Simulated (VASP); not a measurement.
# AgAu3 (Fm-3m) in VASP: single point with PBEsol+D3(BJ)

Aim: the single point of AgAu3 with PBEsol+D3(BJ).

Everything below comes from runs of VASP 6.6.1. Logs are shortened: lines on timing, memory, paths and dates and some standing lists are left out, and cuts for length are marked.

### Step 1. The cell of the first run

The structure is cubic, space group Fm-3m (No. 225). The conventional cell has a = 6.419 Å, b = 6.419 Å, c = 6.419 Å, α = 90.00°, β = 90.00°, γ = 90.00°. Ag (site symmetry m-3m) has 14 Au at 2.78 to 3.21 Å within 3.7 Å. Within 3.7 Å of Au (site symmetry m-3m) lie 8 Au at 2.78 Å and 6 Ag at 3.21 Å. Au (site symmetry -43m) has 4 Ag at 2.78 Å and 10 Au at 2.78 to 3.21 Å within 3.7 Å.

### Step 2. Single point, PBEsol+D3(BJ)

File INCAR:

```
PREC = Accurate ; ENCUT = 500
EDIFF = 1E-6 ; ISMEAR = 0
SIGMA = 0.1 ; LREAL = False
LASPH = True ; NELM = 120
ALGO = Normal ; ISIF = 2
LWAVE = False ; LCHARG = True
GGA = PS ; IVDW = 12
LELF = True ; LVHAR = True
NBANDS = 30 ; GGA_COMPAT = False
```

File KPOINTS:

```
Automatic mesh
0
Gamma
  6 6 6
```

File POSCAR:

```
AgAu3
1.0
    0.0000000000      3.2094187329      3.2094187329
    3.2094187329      0.0000000000      3.2094187329
    3.2094187329      3.2094187329      0.0000000000
Ag Au
1 3
Direct
    0.0000000000      0.0000000000      0.0000000000
    0.5000000000      0.5000000000      0.5000000000
    0.2500000000      0.2500000000      0.2500000000
    0.7500000000      0.7500000000      0.7500000000
```

Potentials or basis: VASP PAW PBE potentials, release 64 (Ag, Au).

Launch:

```bash
cat potpaw_PBE.64/Ag/POTCAR potpaw_PBE.64/Au/POTCAR > POTCAR
mpirun -np 1 vasp_std > vasp.out
```

OUTCAR:

```text
PREC = Accurate
   ENCUT = 500
   EDIFF = 1E-6
   ISMEAR = 0
   LREAL = False
   LASPH = True
   NELM = 120
   ISIF = 2
   GGA = PS
   IVDW = 12
 IVDW          = 12

 ion  position               nearest neighbor table
   1  0.000  0.000  0.000-   3 2.78   4 2.78   4 2.78   4 2.78   4 2.78   3 2.78   3 2.78   3 2.78
                             2 3.21   2 3.21   2 3.21   2 3.21   2 3.21   2 3.21
   2  0.500  0.500  0.500-   3 2.78   4 2.78   3 2.78   3 2.78   3 2.78   4 2.78   4 2.78   4 2.78
                             1 3.21   1 3.21   1 3.21   1 3.21   1 3.21   1 3.21
   3  0.250  0.250  0.250-   1 2.78   2 2.78   1 2.78   1 2.78   1 2.78   2 2.78   2 2.78   2 2.78
                             4 3.21   4 3.21   4 3.21   4 3.21   4 3.21   4 3.21
   4  0.750  0.750  0.750-   1 2.78   2 2.78   2 2.78   2 2.78   2 2.78   1 2.78   1 2.78   1 2.78
                             3 3.21   3 3.21   3 3.21   3 3.21   3 3.21   3 3.21

  LATTYP: Found a face centered cubic cell.
 ALAT       =     6.4188374658

  Lattice vectors:

 A1 = (   0.0000000000,   3.2094187329,   3.2094187329)
 A2 = (   3.2094187329,   0.0000000000,   3.2094187329)
 A3 = (   3.2094187329,   3.2094187329,   0.0000000000)

Analysis of symmetry for initial positions (statically):
=====================================================================
 Subroutine PRICEL returns:
 Original cell was already a primitive cell.

 Routine SETGRP: Setting up the symmetry group for a
 face centered cubic supercell.

 Subroutine GETGRP returns: Found 48 space group operations
 (whereof 48 operations were pure point group operations)
 out of a pool of 48 trial point group operations.

The static configuration has the point symmetry O_h .

Analysis of symmetry for dynamics (positions and initial velocities):
=====================================================================
 Subroutine PRICEL returns:
 Original cell was already a primitive cell.

 Routine SETGRP: Setting up the symmetry group for a
 face centered cubic supercell.

 Subroutine GETGRP returns: Found 48 space group operations
 (whereof 48 operations were pure point group operations)
 out of a pool of 48 trial point group operations.

The dynamic configuration has the point symmetry O_h .

 Subroutine INISYM returns: Found 48 space group operations
 (whereof 48 operations are pure point group operations),
 and found     1 'primitive' translations

----------------------------------------------------------------------------------------

                                     Primitive cell

  volume of cell :      66.1164

  direct lattice vectors                    reciprocal lattice vectors
     0.000000000  3.209418733  3.209418733    -0.155791451  0.155791451  0.155791451
     3.209418733  0.000000000  3.209418733     0.155791451 -0.155791451  0.155791451
     3.209418733  3.209418733  0.000000000     0.155791451  0.155791451 -0.155791451

  length of vectors
     4.538803499  4.538803499  4.538803499     0.269838708  0.269838708  0.269838708

  position of ions in fractional coordinates (direct lattice)
     0.000000000  0.000000000  0.000000000
     0.500000000  0.500000000  0.500000000
     0.250000000  0.250000000  0.250000000
     0.750000000  0.750000000  0.750000000

  ion indices of the primitive-cell ions
   primitive index   ion index
                 1           1
                 2           2
                 3           3
                 4           4

----------------------------------------------------------------------------------------

 KPOINTS: Automatic mesh

Automatic generation of k-mesh.
 Grid dimensions read from file:
 generate k-points for:    6    6    6

 Generating k-lattice:

  Cartesian coordinates                     Fractional coordinates (reciprocal lattice)
    -0.025965242  0.025965242  0.025965242     0.166666667  0.000000000  0.000000000
     0.025965242 -0.025965242  0.025965242     0.000000000  0.166666667  0.000000000
     0.025965242  0.025965242 -0.025965242     0.000000000  0.000000000  0.166666667

  Length of vectors
     0.044973118  0.044973118  0.044973118

  Shift w.r.t. Gamma in fractional coordinates (k-lattice)
     0.000000000  0.000000000  0.000000000

 Subroutine IBZKPT returns following result:
 ===========================================

 Found     16 irreducible k-points:

 Following reciprocal coordinates:
            Coordinates               Weight
  0.000000  0.000000  0.000000      1.000000
  0.166667  0.000000  0.000000      8.000000
  0.333333  0.000000  0.000000      8.000000
  0.500000  0.000000  0.000000      4.000000
  0.166667  0.166667  0.000000      6.000000
  0.333333  0.166667  0.000000     24.000000
[... 8 lines left out ...]
 -0.333333  0.333333  0.166667     24.000000
 -0.333333  0.500000  0.166667     12.000000
   k-points           NKPTS =     16   k-points in BZ     NKDIM =     16   number of bands    NBANDS=     30
   number of dos      NEDOS =    301   number of ions     NIONS =      4
   total plane-waves  NPLWV =  46656
   dimension x,y,z NGX =    36 NGY =   36 NGZ =   36
   dimension x,y,z NGXF=    72 NGYF=   72 NGZF=   72
   ions per type =               1   3
   NGX,Y,Z   is equivalent  to a cutoff of  13.19, 13.19, 13.19 a.u.
   NGXF,Y,Z  is equivalent  to a cutoff of  26.37, 26.37, 26.37 a.u.
 SYSTEM =  unknown system
   PREC   = accura    normal or accurate (medium, high low for compatibility)
   ISTART =      0    job   : 0-new  1-cont  2-samecut
   ICHARG =      2    charge: 1-file 2-atom 10-const
   ISPIN  =      1    spin polarized calculation?
   LNONCOLLINEAR =      F non collinear calculations
   LSORBIT =      F    spin-orbit coupling
   LASPH  =      T    aspherical Exc in radial PAW
   ENCUT  =  500.0 eV  36.75 Ry    6.06 a.u.   8.28  8.28  8.28*2*pi/ulx,y,z
   NELM   =    120;   NELMIN=  2; NELMDL= -5     # of ELM steps
   EDIFF  = 0.1E-05   stopping-criterion for ELM
   LREAL  =      F    real-space projection
   EDIFFG = 0.1E-04   stopping-criterion for IOM
   NSW    =      0    number of steps for IOM
   IBRION =     -1    ionic relax: 0-MD 1-quasi-New 2-CG
   NFREE  =      0    steps in history (QN), initial steepest desc. (CG)
   ISIF   =      2    stress and relaxation
   ISYM   =      2    0-nonsym 1-usesym 2-fastsym
   POTIM  = 0.5000    time-step for ionic-motion
   TEBEG  =    0.0;   TEEND  =   0.0 temperature during run
   PSTRESS=    0.0 pullay stress
   NELECT =      44.0000    total number of electrons
   NUPDOWN=      -1.0000    fix difference up-down
   EMIN   =  10.00;   EMAX   =-10.00  energy-range for DOS
   EFERMI =   0.00;   METHOD = LEGACY
   ISMEAR =     0;   SIGMA  =   0.10  broadening in eV -4-tet -1-fermi 0-gaus
   EFERMI_NEDOS =   21; number of points for ismear=-14 and -15
   IALGO  =     38    algorithm
   IMIX   =      4    mixing-type and parameters
     AMIX     =   0.40;   BMIX     =  1.00
     AMIX_MAG =   1.60;   BMIX_MAG =  1.00
  volume/ion in A,a.u.               =      16.53       111.54
  Fermi-wavevector in a.u.,A,eV,Ry     =   1.429298  2.700981 27.795229  2.042892
  Thomas-Fermi vector in A             =   2.549266
   LORBIT       =      0    0 simple, 1 ext, 2 COOP (PROOUT), +10 PAW based schemes
   GGA     = PS    functional components
   LHFCALC =     F    Hartree Fock is set to
   AEXX    =    0.0000 exact exchange contribution
   IVDW    =    12    specifies the selected vdW correction
   LEPSILON=     F    determine dielectric tensor
   LRPA    =     F    only Hartree local field effects (RPA)
 non-spin polarized calculation
 Gauss-broadening in eV      SIGMA  =   0.10
  energy-cutoff  :      500.00
  volume of cell :       66.12
 maximum number of plane-waves:      1694
 NGX is ok and might be reduce to    36
   NGX = 17   NGY = 17   NGZ = 17

 number of electron      44.0000001 magnetization

 Free energy of the ion-electron system (eV)
  ---------------------------------------------------
  ext. energy  EPLUGINS =         0.00000000
  ---------------------------------------------------
  free energy    TOTEN  =       -15.09471569 eV

  energy without entropy =      -15.08192978  energy(sigma->0) =      -15.08832273

 E-fermi :   9.6637     XC(G=0): -12.9528

 val. band max:        9.6569181369   @ k =   0.3333   0.0000   0.0000
 cond. band min:       9.7317834378   @ k =   0.5000   0.3333   0.1667
 fundamental gap:      0.0748653010
 Fermi energy:         9.6637262577

 k-point     1 :       0.0000    0.0000    0.0000
  band No.  band energies     occupation
      1      -0.2327      2.00000
      2       2.5511      2.00000
      3       2.5511      2.00000
      4       3.9775      2.00000
      5       3.9775      2.00000
      6       3.9775      2.00000
[... 22 lines left out ...]
     29      16.3021      0.00000
     30      16.9898      0.00000

 k-point     2 :       0.1667    0.0000    0.0000
  band No.  band energies     occupation
      1       0.1437      2.00000
      2       2.7467      2.00000
      3       2.7467      2.00000
      4       3.3546      2.00000
      5       3.7275      2.00000
      6       3.7275      2.00000
[... 22 lines left out ...]
     29      15.8915      0.00000
     30      18.3847      0.00000

 k-point     3 :       0.3333    0.0000    0.0000
  band No.  band energies     occupation
      1       1.1611      2.00000
      2       3.1696      2.00000
      3       3.2715      2.00000
      4       3.2715      2.00000
      5       3.6670      2.00000
      6       3.6670      2.00000
[... 22 lines left out ...]
     29      17.7448      0.00000
     30      20.3859      0.00000

 k-point     4 :       0.5000    0.0000    0.0000
  band No.  band energies     occupation
      1       2.2650      2.00000
      2       2.8525      2.00000
      3       3.6994      2.00000
      4       3.8125      2.00000
      5       3.8125      2.00000
      6       3.8847      2.00000
[... 352 lines left out ...]
     29      20.3086      0.00000
     30      20.4461      0.00000

 k-point    15 :      -0.3333    0.3333    0.1667
  band No.  band energies     occupation
      1       2.3563      2.00000
      2       2.5847      2.00000
      3       2.9309      2.00000
      4       3.1303      2.00000
      5       3.8115      2.00000
      6       3.8629      2.00000
[... 22 lines left out ...]
     29      20.6463      0.00000
     30      20.7492      0.00000

 k-point    16 :      -0.3333    0.5000    0.1667
  band No.  band energies     occupation
      1       2.3611      2.00000
      2       2.4612      2.00000
      3       2.8297      2.00000
      4       3.1627      2.00000
      5       3.6766      2.00000
      6       3.6804      2.00000
[... 22 lines left out ...]
     29      22.5798      0.00000
     30      22.7408      0.00000

------------------------ aborting loop because EDIFF is reached ----------------------------------------

 Edisp (eV)   -2.51500

 E8    (eV) :    -1.6930

  FORCE on cell =-STRESS in cart. coord.  units (eV):
  Direction    XX          YY          ZZ          XY          YZ          ZX
  --------------------------------------------------------------------------------------
  -------------------------------------------------------------------------------------
  Total      -0.81026    -0.81026    -0.81026    -0.00000     0.00000     0.00000
  in kB     -19.63467   -19.63467   -19.63467    -0.00000     0.00000     0.00000
  external pressure =      -19.63 kB  Pullay stress =        0.00 kB

 VOLUME and BASIS-vectors are now :
 -----------------------------------------------------------------------------
  energy-cutoff  :      500.00
  volume of cell :       66.12
      direct lattice vectors                 reciprocal lattice vectors
     0.000000000  3.209418733  3.209418733    -0.155791451  0.155791451  0.155791451
     3.209418733  0.000000000  3.209418733     0.155791451 -0.155791451  0.155791451
     3.209418733  3.209418733  0.000000000     0.155791451  0.155791451 -0.155791451

 POSITION                                       TOTAL-FORCE (eV/Angst)
 -----------------------------------------------------------------------------------
      0.00000      0.00000      0.00000         0.000000      0.000000      0.000000
      3.20942      3.20942      3.20942         0.000000      0.000000      0.000000
      1.60471      1.60471      1.60471        -0.000000     -0.000000      0.000000
      4.81413      4.81413      4.81413         0.000000      0.000000     -0.000000
 -----------------------------------------------------------------------------------
    total drift:                                0.000000      0.000000      0.000000

  FREE ENERGIE OF THE ION-ELECTRON SYSTEM (eV)
  ---------------------------------------------------
  free  energy   TOTEN  =       -17.6097195255 eV

  energy  without entropy=      -17.5969336114  energy(sigma->0) =      -17.60332657
```

It took 46 s on 1 thread of Intel Xeon 8481C, shared host; peak memory 0.22 GiB.

What came out:

| Item | Value |
| --- | --- |
| Free energy | -17.6097 eV |
| Pressure | -2.0 GPa |
| Band gap on the k mesh | zero (bands 22 and 23 overlap by 4.23 eV) |
| Dispersion energy per atom | -0.629 eV |

Caveat: three body term missing; the PAW data sets were made with another functional, which shifts forces and pressure a little; spin-orbit coupling is left out, which moves the levels of the heavy elements.

The gap in the log of VASP goes by the Fermi energy; the results here count the filled bands.